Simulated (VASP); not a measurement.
VASP runs on W2C (space group P-3m1) share one base input (PBE GGA, plane waves, VASP's PBE PAW potentials (set 64)) and change the settings named in each case.

File POSCAR:
```
W2C
1
    3.1016720000     0.0000000000     0.0000000000
   -1.5508360000     2.6861260000     0.0000000000
    0.0000000000     0.0000000000     4.7266180000
W C
2 1
Direct
  0.3333330000   0.6666670000   0.7463300000
  0.6666670000   0.3333330000   0.2536700000
  0.0000000000   0.0000000000   0.0000000000
```

File KPOINTS:
```
Automatic mesh
0
Gamma
10 10 6
0 0 0
```

INCAR:
```
# general
SYSTEM  = W2C
PREC    = Accurate
ENCUT   = 400
LREAL   = F
LASPH   = T

# electronic loop
EDIFF   = 1E-6
NELM    = 100
ALGO    = Normal
LMAXMIX = 6

# smearing
ISMEAR  = 0
SIGMA   = 0.1

# functional
GGA     = PE

# ions
ISIF    = 2

# output
LWAVE   = F
LCHARG  = F
```

POTCAR, in this order: W_sv C (PBE.64 set). Program: vasp_std.

| change | E(σ→0) (eV/atom) | pressure (GPa) | −TS (eV) |
|---|---|---|---|
| base run | -11.6423 | -11.17 | -0.0135 |
| GGA removed, POTCAR W_sv C (LDA.64 set) | -12.7244 | [?] | [?] |
| GGA_COMPAT = .FALSE., LNONCOLLINEAR = .TRUE., LSORBIT = .TRUE., MAGMOM = 0.0 0.0 0.0 0.0 0.0 0.0 0.0 0.0 0.0, program vasp_ncl | -12.1627 | [?] | [?] |
| KPOINTS 3×3×2 Γ-centred mesh | -11.5234 | -8.00 | 0.0000 |

Question: Complete the blanks.

Answer: 
- GGA removed, POTCAR W_sv C (LDA.64 set), pressure (GPa): -22.95
- GGA removed, POTCAR W_sv C (LDA.64 set), −TS (eV): -0.0132
- GGA_COMPAT = .FALSE., LNONCOLLINEAR = .TRUE., LSORBIT = .TRUE., MAGMOM = 0.0 0.0 0.0 0.0 0.0 0.0 0.0 0.0 0.0, program vasp_ncl, pressure (GPa): -10.50
- GGA_COMPAT = .FALSE., LNONCOLLINEAR = .TRUE., LSORBIT = .TRUE., MAGMOM = 0.0 0.0 0.0 0.0 0.0 0.0 0.0 0.0 0.0, program vasp_ncl, −TS (eV): -0.0141

Energies of different potentials or functionals have different zeros.  Unless said otherwise, spin-orbit coupling is left out, though it shifts the bands of the heavy elements here. At 400 eV the pressure can carry a Pulay error.

Left out are runs that ran out of time, are held back, or changed the cell or the kind of run, fixed moments of cells without a moment, rows past the twelfth, gaps on odd meshes, pressures of charged cells and columns that move by less than the noise.

The structure comes from a computed database's W2C entry; how it stands against other phases isn't given here. The cell was not relaxed at this level, its lattice was scaled by up to 2.5 %.
